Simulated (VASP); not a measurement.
These are PW91 GGA, VASP's PBE PAW potentials (set 64) (plane waves; VASP) values and carry that method's errors.

VASP ran on this input.

### KPOINTS
```
k-points along high-symmetry lines
15
Line-mode
Reciprocal
  0.000000   0.000000   0.000000 ! GAMMA
  0.500000   0.000000   0.500000 ! X

  0.500000   0.000000   0.500000 ! X
  0.625000   0.250000   0.625000 ! U

  0.375000   0.375000   0.750000 ! K
  0.000000   0.000000   0.000000 ! GAMMA

  0.000000   0.000000   0.000000 ! GAMMA
  0.500000   0.500000   0.500000 ! L

  0.500000   0.500000   0.500000 ! L
  0.500000   0.250000   0.750000 ! W

  0.500000   0.250000   0.750000 ! W
  0.500000   0.000000   0.500000 ! X
```

### POSCAR
```
Ni
2.4874010
  0.0000000000   0.7071068003   0.7071068003
  0.7071068003   0.0000000000   0.7071068003
  0.7071068003   0.7071068003   0.0000000000
Ni
1
direct
  0.0000000000   0.0000000000   0.0000000000
```

### INCAR
```
SYSTEM  =  Ni
PREC  =  Accurate; ENCUT  =  520; LREAL  =  .FALSE.
LASPH  =  .TRUE.; ICHARG  =  11
EDIFF  =  1E-7; NELM  =  100; ALGO  =  Normal
LMAXMIX  =  4
ISMEAR  =  0; SIGMA  =  0.05
GGA  =  91
ISPIN  =  2; MAGMOM  =  0.6
LWAVE  =  .FALSE.; LCHARG  =  .FALSE.; LORBIT  =  11
```

POTCAR, in this order: Ni (PBE.64 set). Program: vasp_std. Read from the step before: CHGCAR.

What VASP printed:

### OSZICAR
```
       N       E                     dE             d eps       ncg     rms          rms(c)
DAV:   1     0.245183002657E+02    0.24518E+02   -0.48893E+03  3248   0.146E+03
DAV:   2    -0.542761424958E+01   -0.29946E+02   -0.28666E+02  3278   0.170E+02
DAV:   3    -0.587143196585E+01   -0.44382E+00   -0.44323E+00  3983   0.275E+01
DAV:   4    -0.587476025236E+01   -0.33283E-02   -0.33277E-02  3983   0.200E+00
DAV:   5    -0.587483011902E+01   -0.69867E-04   -0.69866E-04  3994   0.223E-01
DAV:   6    -0.587483275415E+01   -0.26351E-05   -0.26357E-05  4278   0.349E-02
DAV:   7    -0.587483280336E+01   -0.49205E-07   -0.49491E-07  3731   0.358E-03
   1 F= -.58748328E+01 E0= -.58731953E+01  d E =-.327506E-02  mag=     0.5975
```

OUTCAR:
```



 magnetization (x)

# of ion       s       p       d       tot
------------------------------------------
    1       -0.004  -0.020   0.816   0.791
```
(Selected blocks of OUTCAR.)

OUTCAR:
```
 val. band max:        9.3485985702   @ k =   0.5000   0.0179   0.5179

 cond. band min:       9.3524450558   @ k =   0.5089   0.0179   0.5089



 spin component 1

 k-point     1 :       0.0000    0.0000    0.0000
  band No.  band energies     occupation
      1       0.3451      1.00000
      2       6.9172      1.00000
      3       6.9172      1.00000
      4       6.9172      1.00000
      5       8.0754      1.00000
      6       8.0754      1.00000
      7      33.1075      0.00000
      8      36.9118      0.00000
      9      36.9118      0.00000

 k-point     2 :       0.0357    0.0000    0.0357
  band No.  band energies     occupation
      1       0.4118      1.00000
      2       6.8931      1.00000
      3       6.9358      1.00000
      4       6.9358      1.00000
      5       8.0533      1.00000
      6       8.0841      1.00000
      7      32.9553      0.00000
      8      36.2813      0.00000
      9      36.2823      0.00000

 k-point     3 :       0.0714    0.0000    0.0714
  band No.  band energies     occupation
      1       0.6106      1.00000
      2       6.8226      1.00000
      3       6.9915      1.00000
      4       6.9915      1.00000
      5       7.9886      1.00000
      6       8.1096      1.00000
      7      32.5671      0.00000
      8      35.0517      0.00000
      9      35.0587      0.00000

 k-point     4 :       0.1071    0.0000    0.1071
  band No.  band energies     occupation
      1       0.9371      1.00000
      2       6.7099      1.00000
      3       7.0833      1.00000
      4       7.0833      1.00000
      5       7.8875      1.00000
      6       8.1509      1.00000
      7      32.0672      0.00000
      8      33.6984      0.00000
      9      33.6985      0.00000

 k-point     5 :       0.1429    0.0000    0.1429
  band No.  band energies     occupation
      1       1.3832      1.00000
      2       6.5619      1.00000
...
```

The density is held fixed in this step, so its total energy and stress have no physical meaning. The site moment of 0.791 μB is summed over the k-points of the band path alone, which don't sample the whole zone, so it isn't the moment of Ni; the cell's moment is the 0.5975 μB in OSZICAR. Ni is a metal: the "val. band max" and "cond. band min" are only levels next to the Fermi level on this path, not the edges of a gap.

The compound is Ni in the fcc structure. It was relaxed first.
